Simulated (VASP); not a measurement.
VASP runs on Na2S (antifluorite) share one base input (PBE GGA, plane waves, VASP's PBE PAW potentials (set 64)) and change the settings named in each case.

**INCAR**
```
EDIFF  =  1E-6   ! SCF stop (eV)
NELM  =  100   ! most electronic steps
ISIF  =  2
LASPH  =  .True.   ! aspherical one-centre terms
GGA  =  PE   ! PBE
ENCUT  =  400   ! plane-wave cut-off (eV)
ALGO  =  Normal   ! blocked Davidson
LWAVE  =  .False.
LCHARG  =  .False.
LREAL  =  .False.   ! projection in real space or not
SIGMA  =  0.05   ! width (eV)
SYSTEM  =  Na2S
PREC  =  Accurate
ISMEAR  =  0   ! Gaussian
```

**KPOINTS**
```
Automatic mesh
0
Gamma
5 5 5
0 0 0
```

File POSCAR:
```
Na2S
1
    0.0000000000     3.3052350000     3.2603140000
    3.2590900000     0.0000000000     3.2603140000
    3.2590900000     3.3052350000     0.0000000000
Na S
2 1
Direct
  0.2500000000   0.2500000000   0.2500000000
  0.7500000000   0.7500000000   0.7500000000
 -0.0113440000   0.0113440000   0.0113440000
```

POTCAR, in this order: Na_pv S (PBE.64 set). Program: vasp_std.

| change | E(σ→0) (eV/atom) | irreducible k-points |
|---|---|---|
| base run | -3.3220 | 27 |
| KPOINTS 3×3×3 Monkhorst-Pack mesh | -3.3126 | 8 |
| KPOINTS 4×4×4 Monkhorst-Pack mesh | -3.3222 | 32 |
| KPOINTS 6×6×6 Monkhorst-Pack mesh | -3.3222 | 108 |
| KPOINTS 7×7×7 Monkhorst-Pack mesh | -3.3222 | 64 |

Left out are runs that ran out of time, are held back, or changed the cell or the kind of run, fixed moments of cells without a moment, rows past the twelfth, gaps on odd meshes, pressures of charged cells and columns that move by less than the noise.

The compound is Na2S in the antifluorite structure. The cell was not relaxed at this level, it is distorted from the ideal structure.
